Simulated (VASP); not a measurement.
Wanted: the native input for a VASP 6.6.1 run.

```yaml
Task: single point
Functional: PBE
Potentials_or_basis: VASP PAW PBE potentials, release 64 (Ag, Ta_pv, O)
Cutoff: 520 eV
k_mesh: 6 × 6 × 6
Occupations: fermi-dirac, width 0.02 eV
Spin: no spin polarisation
Dipole_correction: no
Further_INCAR_settings: ALGO = Fast; EDIFF = 1e-07; NBANDS = 28
```

The structure of TaAgO3 lies in POSCAR:

```
TaAgO3
1.0
    3.9378990095      0.0000000000      0.0000000000
    0.0000000000      3.9378990095      0.0000000000
    0.0000000000      0.0000000000      3.9378990095
Ag Ta O
1 1 3
Direct
    0.0000000000      0.0000000000      0.0000000000
    0.5000000000      0.5000000000      0.5000000000
    0.5000000000      0.5000000000      0.0000000000
    0.5000000000      0.0000000000      0.5000000000
    0.0000000000      0.5000000000      0.5000000000
```

The cell was built by a generator and needn't be a form met in nature.

The cell isn't the ideal one: hydrostatic strain -0.5%.

One way to write it, as run:

INCAR

```
PREC     = Accurate       # precision mode
ENCUT    = 520            # plane-wave cutoff, eV
EDIFF    = 1E-7           # SCF threshold, eV
ISMEAR   = -1             # smearing method
SIGMA    = 0.02           # smearing width, eV
LREAL    = False          # projectors in reciprocal space
LASPH    = True           # aspherical terms in the spheres
NELM     = 100            # most SCF steps
ALGO     = Fast           # electronic algorithm
ISIF     = 2              # what is computed and relaxed
LWAVE    = False          # write WAVECAR
LCHARG   = False          # write CHGCAR
GGA      = PE             # functional
NBANDS   = 28             # bands
```

KPOINTS

```
Automatic mesh
0
Gamma
  6 6 6
```

Potentials or basis: VASP PAW PBE potentials, release 64 (Ag, Ta_pv, O).

Run with:

```console
$ cat potpaw_PBE.64/Ag/POTCAR potpaw_PBE.64/Ta_pv/POTCAR potpaw_PBE.64/O/POTCAR > POTCAR
$ mpirun -np 1 vasp_std > vasp.out
```

It gave:

| Quantity | Value |
| --- | --- |
| Pressure | 9.9 GPa |
| Band gap on the k mesh | 1.78 eV, indirect (least direct gap 2.26 eV) |

Caveat: spin-orbit coupling is left out, which moves the levels of the heavy elements.

Run time: 24 s on 1 thread of Intel(R) Xeon(R) 6975P-C (Granite Rapids), on a shared host, peak memory 0.18 GiB.
